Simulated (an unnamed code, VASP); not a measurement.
# SnC2 in VASP and in the unnamed code

```xyz
3
Lattice="-1.9707 1.9707 3.2328 1.9707 -1.9707 3.2328 1.9707 1.9707 -3.2328" Properties=species:S:1:pos:R:3 pbc="T T T"
Sn    0.0000    0.0000    0.0000
C     0.0000    0.0000    3.8637
C     0.0000    0.0000    2.6018
```

The cell comes from a database or a generator and needn't be the stable form of this composition.

Alike in both runs: functional LDA; k mesh 8 × 8 × 8; occupations gaussian, width 0.1 eV; no spin polarisation.

The unnamed code relaxed the structure, and its values are those at the end. VASP's run is a single point on that final structure, the one shown.

|  | VASP | unnamed code |
| --- | --- | --- |
| version | VASP 6.6.1 | unnamed code |
| potentials or method | VASP PAW LDA potentials, release 64 (Sn_d, C) | scalar-relativistic, plane waves, PAW |
| plane-wave cutoff (eV) | 520 | 420 |
| valence electrons in the cell | 22 | 22 |

```csv
,VASP,unnamed code,unnamed code less VASP
gap on the k mesh at the Fermi level (eV),0.26,0.30,+0.039
least direct gap on the mesh (eV),1.15,1.19,+0.034
pressure (GPa),0.2,0.0,-0.19
rms of the force components (eV/Å),0.023,0.021,-0.0026
```

Caveats: spin-orbit coupling is left out, which moves the levels of the heavy elements. A k mesh can miss the band edges.
